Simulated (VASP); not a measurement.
VASP input:

**INCAR**
```
SYSTEM = MoP
PREC = Accurate
ENCUT = 400
EDIFF = 1E-6
NELM = 60
ALGO = VeryFast
LREAL = .FALSE.
LASPH = .TRUE.
ISMEAR = 1
SIGMA = 0.1
GGA = PE
LMAXMIX = 4
LWAVE = .FALSE.
LCHARG = .FALSE.
ISIF = 2
NELMDL = -1
```

File KPOINTS:
```
Automatic mesh
0
Gamma
10 10 9
0 0 0
```

### POSCAR
```
MoP
1
    3.2347600000     0.0000000000     0.0000000000
   -1.6173800000     2.8013840000     0.0000000000
    0.0000000000     0.0000000000     3.1822800000
Mo P
1 1
Direct
  0.0000000000   0.0000000000   0.0000000000
  0.3333330000   0.6666670000   0.5000000000
```

POTCAR, in this order: Mo_sv P (PBE.64 set). Program: vasp_std.

Output

standard output:
```
...
RMM:  23     0.630801580704E+03   -0.29425E+00   -0.30256E+00  3502   0.373E+01    0.109E+02
RMM:  24     0.630564720072E+03   -0.23686E+00   -0.29058E+00  3503   0.361E+01    0.108E+02
RMM:  25     0.630451699438E+03   -0.11302E+00   -0.27188E+00  3499   0.349E+01    0.107E+02
RMM:  26     0.630386413039E+03   -0.65286E-01   -0.34842E+00  3498   0.340E+01    0.959E+01
RMM:  27     0.630342969087E+03   -0.43444E-01   -0.30879E+00  3497   0.330E+01    0.828E+01
RMM:  28     0.630187360780E+03   -0.15561E+00   -0.38706E+00  3500   0.323E+01    0.676E+01
RMM:  29     0.630077066623E+03   -0.11029E+00   -0.24461E+00  3501   0.313E+01    0.558E+01
RMM:  30     0.629972520972E+03   -0.10455E+00   -0.20988E+00  3500   0.306E+01    0.445E+01
RMM:  31     0.629922425244E+03   -0.50096E-01   -0.10999E+00  3500   0.297E+01    0.390E+01
RMM:  32     0.629836904549E+03   -0.85521E-01   -0.11821E+00  3502   0.290E+01    0.359E+01
RMM:  33     0.629768436512E+03   -0.68468E-01   -0.91095E-01  3499   0.282E+01    0.354E+01
RMM:  34     0.629692863513E+03   -0.75573E-01   -0.91438E-01  3502   0.276E+01    0.351E+01
RMM:  35     0.629644295741E+03   -0.48568E-01   -0.59972E-01  3516   0.269E+01    0.353E+01
RMM:  36     0.629558779837E+03   -0.85516E-01   -0.83514E-01  3508   0.263E+01    0.362E+01
RMM:  37     0.629508781396E+03   -0.49998E-01   -0.58167E-01  3502   0.257E+01    0.370E+01
RMM:  38     0.629427253347E+03   -0.81528E-01   -0.89995E-01  3502   0.252E+01    0.366E+01
RMM:  39     0.629377430174E+03   -0.49823E-01   -0.11066E+00  3507   0.250E+01    0.291E+01
RMM:  40     0.629259571728E+03   -0.11786E+00   -0.15885E+00  3500   0.248E+01    0.216E+01
RMM:  41     0.629180364737E+03   -0.79207E-01   -0.93886E-01  3499   0.242E+01    0.180E+01
RMM:  42     0.629043339287E+03   -0.13703E+00   -0.14541E+00  3499   0.238E+01    0.152E+01
RMM:  43     0.628961568968E+03   -0.81770E-01   -0.85479E-01  3499   0.233E+01    0.136E+01
RMM:  44     0.628884741174E+03   -0.76828E-01   -0.77630E-01  3502   0.228E+01    0.125E+01
RMM:  45     0.628850524084E+03   -0.34217E-01   -0.35387E-01  3500   0.224E+01    0.118E+01
RMM:  46     0.628768024592E+03   -0.82499E-01   -0.82884E-01  3498   0.221E+01    0.879E+00
RMM:  47     0.628733107427E+03   -0.34917E-01   -0.33413E-01  3506   0.217E+01    0.740E+00
RMM:  48     0.628678659831E+03   -0.54448E-01   -0.54300E-01  3508   0.213E+01    0.701E+00
RMM:  49     0.628653329141E+03   -0.25331E-01   -0.26065E-01  3499   0.208E+01    0.719E+00
RMM:  50     0.628600858046E+03   -0.52471E-01   -0.54191E-01  3486   0.205E+01    0.732E+00
RMM:  51     0.628559696044E+03   -0.41162E-01   -0.42732E-01  3467   0.202E+01    0.733E+00
RMM:  52     0.628495680882E+03   -0.64015E-01   -0.66425E-01  3338   0.200E+01    0.827E+00
WARNING in EDDRMM: call to ZHEGV failed, returncode =   6  3      6
RMM:  53     0.628480980103E+03   -0.14701E-01   -0.12893E-01  3526   0.195E+01    0.101E+01
RMM:  54     0.628450730140E+03   -0.30250E-01   -0.28372E-01  3450   0.193E+01    0.106E+01
RMM:  55     0.628441448195E+03   -0.92819E-02   -0.92072E-02  3430   0.189E+01    0.112E+01
RMM:  56     0.628412818898E+03   -0.28629E-01   -0.28504E-01  3430   0.187E+01    0.114E+01
RMM:  57     0.628402370124E+03   -0.10449E-01   -0.99851E-02  3347   0.185E+01    0.120E+01
WARNING in EDDRMM: call to ZHEGV failed, returncode =   6  3      5
RMM:  58     0.628374534310E+03   -0.27836E-01   -0.27846E-01  3418   0.183E+01    0.118E+01
RMM:  59     0.628361042309E+03   -0.13492E-01   -0.13592E-01  3380   0.180E+01    0.111E+01
RMM:  60     0.628331233257E+03   -0.29809E-01   -0.29902E-01  3388   0.178E+01

 -----------------------------------------------------------------------------
|                                                                             |
|           W    W    AA    RRRRR   N    N  II  N    N   GGGG   !!!           |
|           W    W   A  A   R    R  NN   N  II  NN   N  G    G  !!!           |
|           W    W  A    A  R    R  N N  N  II  N N  N  G       !!!           |
|           W WW W  AAAAAA  RRRRR   N  N N  II  N  N N  G  GGG   !            |
|           WW  WW  A    A  R   R   N   NN  II  N   NN  G    G                |
|           W    W  A    A  R    R  N    N  II  N    N   GGGG   !!!           |
|                                                                             |
|     The electronic self-consistency was not achieved in the given           |
|     number of steps (NELM). The forces and other quantities evaluated       |
|     might not be reliable so examine the results carefully. If you find     |
|     spurious results, we suggest increasing NELM, if you were close to      |
|     convergence or switching to a different ALGO or adjusting the           |
|     density mixing parameters otherwise.                                    |
|                                                                             |
 -----------------------------------------------------------------------------

   1 F= 0.62833123E+03 E0= 0.62833116E+03  d E =0.214139E-03
```

**OUTCAR**
```
------------------------ aborting loop EDIFF was not reached (unconverged)  ----------------------------
  FORCE on cell =-STRESS in cart. coord.  units (eV):
  Direction    XX          YY          ZZ          XY          YZ          ZX
  --------------------------------------------------------------------------------------
  Total      121.1152759    121.1152469    133.4819370      0.0000000      0.0000000      0.0000000
  in kB     6729.0910998   6729.0894897   7416.1752725      0.0000000      0.0000000      0.0000000
  external PRESSURE =    6958.1186207 kB  Pullay stress =       0.0000000 kB
  volume of cell :       28.84
      direct lattice vectors                 reciprocal lattice vectors
     3.234760000  0.000000000  0.000000000     0.309141946  0.178483207  0.000000000
    -1.617380000  2.801384000  0.000000000     0.000000000  0.356966414  0.000000000
     0.000000000  0.000000000  3.182280000     0.000000000  0.000000000  0.314240105
  FREE ENERGIE OF THE ION-ELECTRON SYSTEM (eV)
  ---------------------------------------------------
  free  energy   TOTEN  =       628.3312332572 eV

  energy  without entropy=      628.3310191179  energy(sigma->0) =      628.33116188
```
(Selected blocks of OUTCAR.)

Problem. From input and log, find the fault in this run and mend it.

Solution. The cause: ALGO = VeryFast starts from random orbitals with almost no delay (NELMDL = -1). Convergence was not reached. Against the sound run, the energy per atom (σ→0) rises by 323.001 eV/atom; the pressure goes up by 694.48 GPa. To mend it, set ALGO = Normal, remove NELMDL.

The mended run (PBE GGA, plane waves, VASP's PBE PAW potentials (set 64)) converges, and its OSZICAR ends with
```
   1 F= -.17670527E+02 E0= -.17670590E+02  d E =0.188560E-03
```

The structure comes from a computed database's MoP entry (P-6m2); how it stands against other phases isn't given here. The cell was not relaxed at this level. The electron count is odd and the run is not spin-polarised, which forces a metal.
